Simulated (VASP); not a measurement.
Consider the following.

```
AlTi
1.0
    2.82335     0.00000     0.00000
    0.00000     2.82335     0.00000
    0.00000     0.00000     4.05982
Ti Al
1 1
Direct
  0.00000   0.00000   0.00000
  0.50000   0.50000   0.50000
```

All values below come from PBE GGA, VASP's PBE PAW potentials (set 64) (plane waves; VASP). Numerical set-up: 480 eV cut-off, 16×16×12 Γ-centred mesh, first-order Methfessel-Paxton smearing of 0.10 eV, potentials Ti_sv Al.

Each row applies one change to this cell, which was relaxed at other settings and keeps the small stress of the first row; at a fixed cut-off the stress holds a Pulay part, so it need not integrate to ΔE exactly. Stress is in GPa, positive when the cell is compressed.

```csv
change,ΔE (meV/atom),σxx,σyy,σzz,"largest shear component, with its sign (GPa)",largest force (eV/Å)
none,0.0,0.19,0.19,0.39,0.00,0.000
uniaxial strain of +0.5 % along z,0.0,-0.23,-0.23,-0.47,0.00,0.000
uniaxial strain of -0.5 % along z,0.5,0.61,0.61,1.28,0.00,0.000
uniaxial strain of +1.0 % along z,0.4,-0.63,-0.63,-1.30,0.00,0.000
uniaxial strain of -1.0 % along z,1.4,1.05,1.05,2.19,0.00,0.000
uniaxial strain of +1.5 % along z,1.2,-1.01,-1.01,-2.15,0.00,0.000
uniaxial strain of -1.5 % along z,2.8,1.51,1.51,3.11,0.00,0.000
uniaxial strain of +2.0 % along z,2.5,-1.37,-1.37,-3.01,0.00,0.000
uniaxial strain of -2.0 % along z,4.6,1.99,1.99,3.99,0.00,0.000
uniaxial strain of +2.5 % along z,___,___,___,___,___,___
uniaxial strain of -2.5 % along z,6.9,2.52,2.52,4.82,0.00,0.000
uniaxial strain of +3.0 % along z,6.3,-2.04,-2.04,-4.70,0.00,0.000
uniaxial strain of -3.0 % along z,___,___,___,___,___,___
```

Task: Some entries are withheld; supply them.

Result: 
- uniaxial strain of -3.0 % along z, ΔE (meV/atom): 9.6
- uniaxial strain of -3.0 % along z, σxx: 3.07
- uniaxial strain of -3.0 % along z, σyy: 3.07
- uniaxial strain of -3.0 % along z, σzz: 5.62
- uniaxial strain of -3.0 % along z, largest shear component, with its sign (GPa): 0.00
- uniaxial strain of -3.0 % along z, largest force (eV/Å): 0.000
- uniaxial strain of +2.5 % along z, ΔE (meV/atom): 4.2
- uniaxial strain of +2.5 % along z, σxx: -1.71
- uniaxial strain of +2.5 % along z, σyy: -1.71
- uniaxial strain of +2.5 % along z, σzz: -3.87
- uniaxial strain of +2.5 % along z, largest shear component, with its sign (GPa): 0.00
- uniaxial strain of +2.5 % along z, largest force (eV/Å): 0.000

Failed runs are left out, and for metals the shear rows, which the mesh's noise covers.

The compound is TiAl in the L1_0 structure. The electron count is odd and the run is not spin-polarised, which forces a metal.
